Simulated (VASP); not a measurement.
OSZICAR of a VASP run on NbC (rock salt):

### OSZICAR
```
       N       E                     dE             d eps       ncg     rms          rms(c)
DAV:   1     0.148945067727E+03    0.14895E+03   -0.92376E+03  3488   0.142E+03
DAV:   2    -0.138811724590E+02   -0.16283E+03   -0.15613E+03  3992   0.493E+02
DAV:   3    -0.226529526274E+02   -0.87718E+01   -0.85088E+01  5100   0.933E+01
DAV:   4    -0.231981833519E+02   -0.54523E+00   -0.54078E+00  5224   0.223E+01
DAV:   5    -0.232224422675E+02   -0.24259E-01   -0.24163E-01  5312   0.386E+00    0.127E+01
DAV:   6    -0.196672779457E+02    0.35552E+01   -0.18861E+01  5396   0.380E+01    0.385E+00
DAV:   7    -0.195446878261E+02    0.12259E+00   -0.76220E-01  4924   0.924E+00    0.222E+00
DAV:   8    -0.195445869673E+02    0.10086E-03   -0.10883E-01  5052   0.391E+00    0.627E-01
DAV:   9    -0.195426822497E+02    0.19047E-02   -0.16873E-02  4792   0.117E+00    0.297E-01
DAV:  10    -0.195431458671E+02   -0.46362E-03   -0.14224E-03  5540   0.460E-01    0.910E-02
DAV:  11    -0.195430694723E+02    0.76395E-04   -0.36400E-04  4560   0.145E-01    0.221E-02
DAV:  12    -0.195430742132E+02   -0.47409E-05   -0.28392E-05  5172   0.832E-02    0.755E-03
DAV:  13    -0.195430728121E+02    0.14011E-05   -0.95128E-07  5712   0.954E-03    0.516E-03
DAV:  14    -0.195430733078E+02   -0.49570E-06   -0.49364E-07  4300   0.129E-02    0.233E-03
DAV:  15    -0.195430728803E+02    0.42747E-06   -0.36684E-08  2448   0.302E-03    0.946E-04
DAV:  16    -0.195430728141E+02    0.66214E-07   -0.11422E-08  2236   0.124E-03
   1 F= -.19543073E+02 E0= -.19543073E+02  d E =0.000000E+00
```

Question: Which electronic solver shows in the log?

Answer: It is blocked Davidson (ALGO = Normal, or the opening steps of other solvers). The INCAR had ALGO = Normal.

Question: Can the final energy be trusted as converged?

Answer: Self-consistency was reached. It stopped with EDIFF = 1E-7, NELM = 100 (RPBE GGA, plane waves, VASP's PBE PAW potentials (set 64)).

The compound is NbC in the rock salt structure. It was relaxed first. The electron count is odd and the run is not spin-polarised, which forces a metal.
